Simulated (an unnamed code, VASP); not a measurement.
# Si25C48O50 (amorphous SiO2 against graphene, 9.0 A) in two plane-wave programs, part 2 of 2

One calculation is typed for both programs; each brings its own data sets. How far apart do they land? Of the first pair: The structure shown is the start of the unnamed-code relaxation below; VASP solves that cell, so the two are compared at the walk's first step.

VASP 6.6.1 and the unnamed code.

So far. Step 3 (VASP: single point, PBE with D3(BJ), start cell, pair 1): The run ends at a pressure of 0.92 GPa, with forces up to 3.6 eV/Å.

## Step 4: Side by side

Known differences besides the potentials themselves: the cutoff is 420 eV in the unnamed code and 520 eV in VASP (PREC = Accurate, projectors in real space). Total energies have different zeros and are not compared.

Forces on 7 of the 123 atoms, those with the largest forces and the largest differences (eV/Å; atoms numbered as in POSCAR):

| atom | unnamed code x, y, z | VASP x, y, z |
| --- | --- | --- |
| Si49 | -0.575, 0.191, 0.841 | -0.634, 0.207, 0.901 |
| Si59 | 0.481, -0.491, -0.136 | 0.566, -0.549, -0.203 |
| Si60 | -0.332, -0.592, -1.485 | -0.350, -0.656, -1.512 |
| Si64 | 0.097, 0.251, -0.732 | 0.111, 0.251, -0.700 |
| Si66 | -0.008, -0.568, 0.521 | -0.027, -0.591, 0.563 |
| O87 | -1.400, 1.090, 1.857 | -1.944, 1.542, 2.539 |
| O122 | 1.450, -0.992, -1.773 | 1.996, -1.443, -2.450 |

The forces differ by 75 meV/Å r.m.s., which is 22.5 % of the r.m.s. force of 0.336 eV/Å (both taken over all components).

## Step 5: unnamed code: relaxation, PBE with D3(BJ)

This run makes the geometry at which the two programs are then compared. The cell compared in this pair holds 1620.76 Å³, against 1606.80 Å³ for the pair before.

The structure compared here is the end of the unnamed-code relaxation.

This is the run of step 2 again, met here at its other cell.

## Step 6: VASP: single point, PBE with D3(BJ), cell relaxed in part, pair 2

The same cell, functional, mesh and smearing now go to VASP, with its own data sets.

INCAR

```
SYSTEM = Si25C48O50
PREC = Accurate
ENCUT = 600
EDIFF = 1E-06
NELM = 120
ISMEAR = -1
SIGMA = 0.1
LREAL = Auto
ALGO = Normal
GGA = PE
IVDW = 12
NBANDS = 384
LORBIT = 11
LWAVE = .FALSE.
LCHARG = .FALSE.
ISIF = 2
LASPH = .TRUE.
GGA_COMPAT = .FALSE.
KPAR = 2
NCORE = 2
```

POSCAR

```
Si25C48O50
1.0
    9.8640000000      0.0000000000      0.0000000000
    0.0000000000     12.8137100000      0.0000000000
    0.0000000000      0.0000000000     12.8230260000
C Si O
48 25 50
Direct
    0.0054800000      0.0328600000      0.0787700000
    0.1304100000      0.0883900000      0.0783200000
    0.1304100000      0.1994300000      0.0788200000
    0.0056500000      0.2549500000      0.0786000000
    0.0059100000      0.3660300000      0.0759300000
    0.1305300000      0.4216800000      0.0756400000
    0.1304600000      0.5325200000      0.0733500000
    0.0051500000      0.5880100000      0.0708000000
    0.0052300000      0.6997000000      0.0698500000
    0.1304300000      0.7550300000      0.0713600000
    0.1304100000      0.8662300000      0.0734700000
    0.0055000000      0.9216200000      0.0751900000
    0.2553500000      0.0329200000      0.0770600000
    0.3802600000      0.0882700000      0.0783600000
    0.3798200000      0.1994500000      0.0804500000
    0.2551900000      0.2549400000      0.0796200000
    0.2550200000      0.3660800000      0.0784900000
    0.3797200000      0.4214200000      0.0802800000
    0.3801500000      0.5331000000      0.0756500000
    0.2557300000      0.5880400000      0.0728600000
    0.2556400000      0.6996800000      0.0709300000
    0.3803100000      0.7552700000      0.0698100000
    0.3802900000      0.8665900000      0.0723700000
    0.2553700000      0.9217000000      0.0745900000
    0.5053500000      0.0331400000      0.0777500000
    0.6305200000      0.0888600000      0.0799200000
    0.6305100000      0.1994500000      0.0821900000
    0.5047600000      0.2548800000      0.0833500000
    0.5029200000      0.3653000000      0.0859900000
    0.6309200000      0.4225400000      0.0976500000
[... 87 atom lines left out ...]
    0.5257800000      0.9036300000      0.3564700000
    0.9541300000      0.5566000000      0.8247600000
    0.8555400000      0.2178500000      0.6861700000
    0.2683800000      0.0291200000      0.5939400000
    0.4166000000      0.5660600000      0.6779000000
    0.1572700000      0.2950000000      0.4877400000
```

KPOINTS

```
Automatic mesh
0
Gamma
2 1 1
0 0 0
```

Potentials, in the order of the species: C, Si and O (PBE family, release 64).

Launch:

```sh
$ mpirun -np 16 vasp_std
```

Numbers of over 12 decimals in the logs are rounded to 6 here.

The program printed:

```text
[... set-up lines as in an earlier step ...]
 entering main loop
       N       E                     dE             d eps       ncg     rms          rms(c)
DAV:   1     0.405794609607E+04    0.40579E+04   -0.32364E+05  1536   0.158E+03
DAV:   2    -0.698567528751E+03   -0.47565E+04   -0.45800E+04  1872   0.343E+02
DAV:   3    -0.110457926238E+04   -0.40601E+03   -0.40229E+03  1824   0.103E+02
DAV:   4    -0.111369039320E+04   -0.91111E+01   -0.90723E+01  1856   0.162E+01
[...]
DAV:  25    -0.100982079252E+04    0.39828E-05   -0.19314E-05  1696   0.966E-03    0.429E-02
DAV:  26    -0.100982078525E+04    0.72705E-05   -0.51520E-06  1664   0.689E-03    0.738E-03
DAV:  27    -0.100982078623E+04   -0.98397E-06   -0.28282E-06  1480   0.330E-03
   1 F= -.10255670E+04 E0= -.10253873E+04  d E =-.359540E+00
```

Parts of OUTCAR (step 6):

```text
  FREE ENERGIE OF THE ION-ELECTRON SYSTEM (eV)
  ---------------------------------------------------
  free  energy   TOTEN  =     -1025.5670276624 eV

  energy  without entropy=    -1025.2074873491  energy(sigma->0) =    -1025.38725751

[... 1 part as in an earlier step ...]
```

The run ends at a pressure of -0.45 GPa, with forces up to 0.44 eV/Å.

## Step 7: Comparison

What differs besides the data sets and the points named for the pairs above, as far as they apply: the cutoff is 420 eV in the unnamed code and 600 eV in VASP (PREC = Accurate, projectors in real space). Total energies have different zeros and are not compared.

Compared:

| quantity | unnamed code | VASP | difference |
| --- | --- | --- | --- |
| pressure (GPa) | -0.44 | -0.45 | +0.01 |

Forces on 7 of the 123 atoms, those with the largest forces and the largest differences (eV/Å; atoms numbered as in POSCAR):

| atom | unnamed code x, y, z | VASP x, y, z |
| --- | --- | --- |
| Si49 | -0.001, 0.001, -0.001 | -0.074, 0.034, 0.064 |
| Si54 | -0.011, -0.002, 0.002 | -0.052, -0.025, -0.061 |
| Si60 | -0.002, -0.009, -0.005 | -0.032, -0.049, -0.108 |
| Si72 | -0.002, 0.004, 0.005 | 0.009, 0.000, 0.086 |
| O87 | 0.000, -0.002, -0.001 | 0.017, 0.048, 0.434 |
| O118 | 0.002, 0.000, 0.004 | 0.039, 0.075, -0.019 |
| O122 | 0.000, 0.001, -0.004 | -0.021, -0.057, -0.417 |

The forces differ by 37 meV/Å r.m.s., where the r.m.s. force is 0.004 eV/Å in the unnamed code and 0.038 eV/Å in VASP: the atoms lie near their places of rest in the unnamed code, so a percentage would say little (all taken over all components).

## Step 8: Summary of results

```json
{"r.m.s. force difference (single point, PBE with D3(BJ), start cell, pair 1)": "22 % of the r.m.s. force", "r.m.s. force difference (single point, PBE with D3(BJ), cell relaxed in part, pair 2)": "37 meV/Å"}
```

What this shows: The r.m.s. force difference is 22 % of the r.m.s. force (single point, PBE with D3(BJ), start cell, pair 1), beyond the 3 % picked in this series as the mark of a large difference. What causes the difference of the single point, PBE with D3(BJ), start cell, pair 1 pair stays open here. What causes the difference of the single point, PBE with D3(BJ), cell relaxed in part, pair 2 pair stays open here. Such differences can come from data sets, numerical settings and the points named under the comparisons, not from the functional's error against experiment.

[Lines on the potential files, build, host, timing and source positions are cut from VASP's logs without a mark.]

[Logs are printed without paths, hosts, clocks, repeated set-up lines and the standing remarks that a program may print on its own settings, such as how far it seeks lower states.]

[Hosts, paths, dates, database ids (printed as entryN), source tags and the programs' standing remarks are cut or masked in the printed files.]

[VASP runs that did not converge can be left out without a line of their own.]
